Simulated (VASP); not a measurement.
VASP runs on Ga$_{2}$HgTe$_{4}$ (space group I-4) share one base input (PBEsol GGA, plane waves, VASP's PBE PAW potentials (set 64)) and change the settings named in each case.

**KPOINTS**
```
K-points
0
Gamma
3 3 3
```

**POSCAR**
```
Ga2HgTe4
1.0
 -3.1016100000   3.1016100000   5.9589550000
  3.1016100000  -3.1016100000   5.9589550000
  3.1016100000   3.1016100000  -5.9589550000
Ga Hg Te
2 1 4
Direct
  0.5000000000   0.5000000000   0.0000000000
  0.2500000000   0.7500000000   0.5000000000
  0.0000000000   0.0000000000   0.0000000000
  0.6079400000   0.1369200000   0.0204800000
  0.8630800000   0.8835600000   0.4710200000
  0.1164400000   0.5874600000   0.9795200000
  0.4125400000   0.3920600000   0.5289800000
```

INCAR:
```
SYSTEM = Ga2HgTe4
PREC = Accurate; ENCUT = 300; LREAL = .FALSE.
LASPH = .TRUE.
EDIFF = 1E-6; NELM = 100; ALGO = Normal
LMAXMIX = 6
ISMEAR = -1; SIGMA = 0.01
GGA = PS
ISIF = 2
LWAVE = .FALSE.; LCHARG = .FALSE.
```

POTCAR, in this order: Ga_d Hg Te (PBE.64 set). Program: vasp_std.

```
change                                                                                                                                                                          E(σ→0) (eV/atom)  pressure (GPa)  largest force (eV/Å)
------------------------------------------------------------------------------------------------------------------------------------------------------------------------------  ----------------  --------------  --------------------
base run                                                                                                                                                                                 -3.3019           -0.97                 0.088
GGA removed, POTCAR Ga_d Hg Te (LDA.64 set)                                                                                                                                              -3.5708           -2.29                 0.059
GGA_COMPAT = .FALSE., LNONCOLLINEAR = .TRUE., LSORBIT = .TRUE., MAGMOM = 0.0 0.0 0.0 0.0 0.0 0.0 0.0 0.0 0.0 0.0 0.0 0.0 0.0 0.0 0.0 0.0 0.0 0.0 0.0 0.0 0.0, program vasp_ncl           -3.4032           -0.97                     …
KPOINTS 2×2×2 Γ-centred mesh                                                                                                                                                             -3.2699           -0.84                 0.078
```

Problem. What belongs in the gaps?

Solution. 
- GGA_COMPAT = .FALSE., LNONCOLLINEAR = .TRUE., LSORBIT = .TRUE., MAGMOM = 0.0 0.0 0.0 0.0 0.0 0.0 0.0 0.0 0.0 0.0 0.0 0.0 0.0 0.0 0.0 0.0 0.0 0.0 0.0 0.0 0.0, program vasp_ncl, largest force (eV/Å): 0.116

Energies of different potentials or functionals have different zeros.  Unless said otherwise, spin-orbit coupling is left out, though it shifts the bands of the heavy elements here. At 300 eV the pressure can carry a Pulay error.

Left out are runs that ran out of time, are held back, or changed the cell or the kind of run, fixed moments of cells without a moment, rows past the twelfth, gaps on odd meshes, pressures of charged cells and columns that move by less than the noise.

The structure comes from a computed database's Ga2HgTe4 entry (I-4); how it stands against other phases isn't given here. The cell was not relaxed at this level, forces remain on its atoms.
